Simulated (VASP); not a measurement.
Here is the system:

```yaml
crystal:
  lattice:
    - [0.00000, 3.09613, 3.24035]
    - [3.13111, 0.00000, 3.24035]
    - [3.13111, 3.09613, 0.00000]
  atoms:
    - { symbol: Mg, position: [0.25000, 0.25000, 0.25000] }
    - { symbol: Mg, position: [0.75000, 0.75000, 0.75000] }
    - { symbol: Si, position: [0.98797, 0.01203, 0.01203] }
```

Level of theory: PBE GGA, VASP's PBE PAW potentials (set 64) (plane waves; VASP). Run with 400 eV cut-off, 6×6×6 Γ-centred mesh, Gaussian smearing of 0.050 eV, potentials Mg Si.

Problem. What does the run give for the energy per atom (σ→0), pressure?

Solution. 
```yaml
energy per atom (σ→0): -2.951 eV/atom
pressure: 1.44 GPa
```

Only differences to runs with the same potentials and settings are physical.

The compound is Mg2Si in the antifluorite structure. The cell was not relaxed at this level, atoms are displaced from their ideal sites.
